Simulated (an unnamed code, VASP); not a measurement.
# Sb (dimer Sb chain): VASP beside the unnamed code, part 2 of 2

One calculation is typed for both programs; each brings its own data sets. How far apart do they land? Of the first pair: The structure shown is the start of the unnamed-code relaxation below; VASP solves that cell, so the two are compared at the walk's first step.

VASP 6.6.1 and the unnamed code.

So far: The starting structure; the unnamed code: relaxation, PBE; VASP: single point, PBE, start cell, pair 1.

### Step 3. VASP: single point, PBE, start cell, pair 1 (continued)

Level of this step: PBE, zero-moment start; plane waves and PAW (Sb) (VASP).

Numbers of over 12 decimals in the logs are rounded to 6 here.

Parts of OUTCAR (step 3):

```text
ion  position               nearest neighbor table
   1  0.500  0.500  0.000-   2 2.38   2 2.91
   2  0.500  0.500  0.450-   1 2.38   1 2.91

  LATTYP: Found a simple tetragonal cell.
 ALAT       =     7.5000000000
 C/A-ratio  =     0.7042666667

 Subroutine GETGRP returns: Found 16 space group operations
 (whereof  8 operations were pure point group operations)

The static configuration has the point symmetry C_4v.
 The point group associated with its full space group is D_4h.

 Found      9 irreducible k-points:

   k-points           NKPTS =      9   k-points in BZ     NKDIM =      9   number of bands    NBANDS=     12

   dimension x,y,z NGX =    50 NGY =   50 NGZ =   36
   dimension x,y,z NGXF=   100 NGYF=  100 NGZF=   72

   ENCUT  =  400.0 eV  29.40 Ry    5.42 a.u.  12.23 12.23  8.61*2*pi/ulx,y,z

   NELECT =      10.0000    total number of electrons

 k-points in reciprocal lattice and weights: Automatic mesh
   0.00000000  0.00000000  0.00000000       0.062
   0.00000000  0.00000000  0.06250000       0.125
   0.00000000  0.00000000  0.12500000       0.125
   0.00000000  0.00000000  0.18750000       0.125
   0.00000000  0.00000000  0.25000000       0.125
   0.00000000  0.00000000  0.31250000       0.125
   0.00000000  0.00000000  0.37500000       0.125
   0.00000000  0.00000000  0.43750000       0.125
   0.00000000  0.00000000  0.50000000       0.062

 average (electrostatic) potential at core
       1 -94.8899       2 -94.8899

 E-fermi :  -2.0858

 spin component 1
 k-point     1 :       0.0000    0.0000    0.0000
  band No.  band energies     occupation
      1     -13.3505      1.00000
      2      -7.5805      1.00000
      3      -6.5701      1.00000
      4      -4.3716      1.00000
      5      -4.3716      1.00000
      6      -0.0406      0.00000
      7      -0.0406      0.00000
      8       0.7855      0.00000
      9       2.1743      0.00000
     10       3.3560      0.00000
    ...

 k-point     2 :       0.0000    0.0000    0.0625
  band No.  band energies     occupation
      1     -13.3335      1.00000
      2      -7.9364      1.00000
      3      -6.1615      1.00000
      4      -4.3502      1.00000
      5      -4.3502      1.00000
      6      -0.1378      0.00000
      7      -0.1378      0.00000
      8       0.8059      0.00000
      9       2.1948      0.00000
     10       3.3757      0.00000
    ...

 k-point     3 :       0.0000    0.0000    0.1250
  band No.  band energies     occupation
      1     -13.2833      1.00000
      2      -8.5114      1.00000
      3      -5.4287      1.00000
      4      -4.2863      1.00000
      5      -4.2863      1.00000
      6      -0.3953      0.00000
      7      -0.3953      0.00000
      8       0.8668      0.00000
      9       2.2560      0.00000
     10       3.4345      0.00000
    ...

 k-point     4 :       0.0000    0.0000    0.1875
  band No.  band energies     occupation
      1     -13.2019      1.00000
      2      -9.0726      1.00000
      3      -4.6054      1.00000
      4      -4.1817      1.00000
      5      -4.1817      1.00000
      6      -0.7462      0.00000
      7      -0.7462      0.00000
      8       0.9681      0.00000
      9       2.3580      0.00000
     10       3.5324      0.00000
    ...

 k-point     5 :       0.0000    0.0000    0.2500
  band No.  band energies     occupation
      1     -13.0938      1.00000
      2      -9.5824      1.00000
      3      -4.0397      1.00000
      4      -4.0397      1.00000
      5      -3.7302      1.00000
      6      -1.1339      0.00000
      7      -1.1339      0.00000
      8       1.1093      0.00000
      9       2.5006      0.00000
     10       3.6688      0.00000
    ...

 k-point     6 :       0.0000    0.0000    0.3125
  band No.  band energies     occupation
      1     -12.9678      1.00000
      2     -10.0240      1.00000
      3      -3.8671      1.00000
      4      -3.8671      1.00000
      5      -2.8228      1.00000
      6      -1.5192      0.00001
      7      -1.5192      0.00001
      8       1.2890      0.00000
      9       2.6834      0.00000
     10       3.2975      0.00000
    ...

  Total        0.3781647      0.3781647     10.1266769      0.0000000      0.0000000     -0.0000000
  in kB        2.0392510      2.0392510     54.6080428      0.0000000      0.0000000     -0.0000000
  external PRESSURE =      19.5621816 kB  Pullay stress =       0.0000000 kB

  energy-cutoff  :      400.00
  volume of cell :      297.11
      direct lattice vectors                 reciprocal lattice vectors
     7.500000000  0.000000000  0.000000000     0.133333333  0.000000000  0.000000000
     0.000000000  7.500000000  0.000000000     0.000000000  0.133333333  0.000000000
     0.000000000  0.000000000  5.282000000     0.000000000  0.000000000  0.189322226

 POSITION                                       TOTAL-FORCE (eV/Angst)
 -----------------------------------------------------------------------------------
      3.75000      3.75000      0.00000         0.000000      0.000000     -4.140208
      3.75000      3.75000      2.37690         0.000000     -0.000000      4.140208
 -----------------------------------------------------------------------------------
    total drift:                                0.000000     -0.000000     -0.000008

  FREE ENERGIE OF THE ION-ELECTRON SYSTEM (eV)
  ---------------------------------------------------
  free  energy   TOTEN  =        -5.4220012874 eV

  energy  without entropy=       -5.4022171235  energy(sigma->0) =       -5.41210921

 total charge
# of ion       s       p       d       tot
------------------------------------------
    1        1.218   1.228   0.035   2.480
    2        1.218   1.228   0.035   2.480
--------------------------------------------------
tot          2.435   2.456   0.069   4.961

 magnetization (x)
# of ion       s       p       d       tot
------------------------------------------
    1        0.000  -0.000  -0.000  -0.000
    2        0.000  -0.000  -0.000  -0.000
--------------------------------------------------
tot          0.000  -0.000  -0.000  -0.000

[... 4 further parts left out ...]
```

### Step 4. Comparison

Known differences besides the potentials themselves: the data sets hold 30 valence electrons in the unnamed code (on its default PAW (the set named soft_2) files) and 10 in VASP; the cutoff is 420 eV in the unnamed code and 400 eV in VASP. Total energies have different zeros and are not compared.

Forces (eV/Å; atoms numbered as in POSCAR):

```csv
atom,"unnamed code x, y, z","VASP x, y, z"
Sb1,"0.000, 0.000, -4.054","0.000, 0.000, -4.140"
Sb2,"0.000, 0.000, 4.054","0.000, 0.000, 4.140"
```

The forces differ by 50 meV/Å r.m.s., which is 2.1 % of the r.m.s. force of 2.390 eV/Å (both taken over all components). Moments aren't recorded for both runs of this pair, so they may hold unlike magnetic states.

### Step 5. The unnamed code: relaxation, PBE

This run makes the geometry at which the two programs are then compared. The cell compared in this pair holds 304.61 Å³, against 297.11 Å³ for the pair before.

The structure compared here is the end of the unnamed-code relaxation.

This is the run of step 2 again, met here at its other cell.

### Step 6. VASP: single point, PBE, cell relaxed in part, pair 2

The same cell, functional, mesh and smearing now go to VASP, with its own data sets.

INCAR

```
SYSTEM = Sb
PREC = Accurate
ENCUT = 500
EDIFF = 1E-06
NELM = 200
ISMEAR = -1
SIGMA = 0.05
LREAL = .FALSE.
ALGO = Normal
GGA = PE
NBANDS = 12
ISPIN = 2
MAGMOM = -0 -0
LORBIT = 11
LWAVE = .FALSE.
LCHARG = .FALSE.
ISIF = 2
LASPH = .TRUE.
GGA_COMPAT = .FALSE.
```

POSCAR

```
Sb
1.0
    7.5000000000      0.0000000000      0.0000000000
    0.0000000000      7.5000000000      0.0000000000
    0.0000000000      0.0000000000      5.4152509459
Sb
2
Direct
    0.5000000000      0.5000000000      0.9750000000
    0.5000000000      0.5000000000      0.4750000000
```

KPOINTS

```
Automatic mesh
0
Gamma
1 1 16
0 0 0
```

PAW data sets: Sb (PBE family, release 64).

Started as:

```
> mpirun -np 1 vasp_std
```

Output:

```text
[... set-up lines as in an earlier step ...]
 entering main loop
       N       E                     dE             d eps       ncg     rms          rms(c)
DAV:   1     0.448685076945E+02    0.44869E+02   -0.26854E+03   432   0.508E+02
DAV:   2    -0.201233761343E+01   -0.46881E+02   -0.45581E+02   672   0.898E+01
DAV:   3    -0.588942771101E+01   -0.38771E+01   -0.38273E+01   544   0.283E+01
DAV:   4    -0.597627303397E+01   -0.86845E-01   -0.86716E-01   524   0.537E+00
[...]
DAV:  14    -0.593426241566E+01   -0.70916E-05   -0.12136E-06   476   0.495E-03    0.169E-03
DAV:  15    -0.593426454619E+01   -0.21305E-05   -0.18751E-07   460   0.233E-03    0.326E-04
DAV:  16    -0.593426481888E+01   -0.27269E-06   -0.31985E-08   480   0.100E-03
   1 F= -.59342648E+01 E0= -.59268289E+01  d E =-.148719E-01  mag=     0.0000
```

OUTCAR, selected parts (step 6):

```text
  Total        0.4112731      0.4112731      0.0742387      0.0000000      0.0000000     -0.0000000
  in kB        2.1632154      2.1632154      0.3904812      0.0000000      0.0000000     -0.0000000
  external PRESSURE =       1.5723040 kB  Pullay stress =       0.0000000 kB

 POSITION                                       TOTAL-FORCE (eV/Angst)
 -----------------------------------------------------------------------------------
      3.75000      3.75000      5.27987         0.000000      0.000000      0.000000
      3.75000      3.75000      2.57224         0.000000      0.000000      0.000000
 -----------------------------------------------------------------------------------
    total drift:                               -0.000000     -0.000000      0.000000

  FREE ENERGIE OF THE ION-ELECTRON SYSTEM (eV)
  ---------------------------------------------------
  free  energy   TOTEN  =        -5.9342648189 eV

  energy  without entropy=       -5.9193929597  energy(sigma->0) =       -5.92682889

 magnetization (x)
# of ion       s       p       d       tot
------------------------------------------
    1       -0.000  -0.000  -0.000  -0.000
    2       -0.000  -0.000  -0.000  -0.000
--------------------------------------------------
tot         -0.000  -0.000  -0.000  -0.000

[... 1 part as in an earlier step ...]

[... 2 further parts left out ...]
[key lines of the parts left out:]
E-fermi :  -2.5298
```

### Step 7. Differences

What differs besides the data sets and the points named for the pairs above, as far as they apply: the data sets hold 30 valence electrons in the unnamed code (on its default PAW (the set named soft_2) files) and 10 in VASP; the cutoff is 420 eV in the unnamed code and 500 eV in VASP; the unnamed code's pressure holds a Pulay correction, VASP's none. Total energies have different zeros and are not compared.

Compared:

```csv
quantity,unnamed code,VASP,difference
pressure (GPa),0.14,0.16,-0.01
```

### Step 8. Results

```yaml
r_m_s_force_difference_single_point_pbe_start_cell_pair_1: 2.1 % of the r.m.s. force
difference_in_pressure_single_point_pbe_cell_relaxed_in_part_pair_2: -0.013 GPa
```

The r.m.s. force difference is 2.1 % of the r.m.s. force (single point, PBE, start cell, pair 1), within the 3 % picked in this series as the mark of a large difference. The data sets hold unlike numbers of valence electrons (30 in the unnamed code and 10 in VASP), so part of the differences may come from the potentials. Such differences can come from data sets, numerical settings and the points named under the comparisons, not from the functional's error against experiment.

[Lines on the potential files, build, host, timing and source positions are cut from VASP's logs without a mark.]

[Logs are printed without paths, hosts, clocks, repeated set-up lines and the standing remarks that a program may print on its own settings, such as how far it seeks lower states.]

[Hosts, paths, dates, database ids (printed as entryN), source tags and the programs' standing remarks are cut or masked in the printed files.]

[VASP runs that did not converge can be left out without a line of their own.]
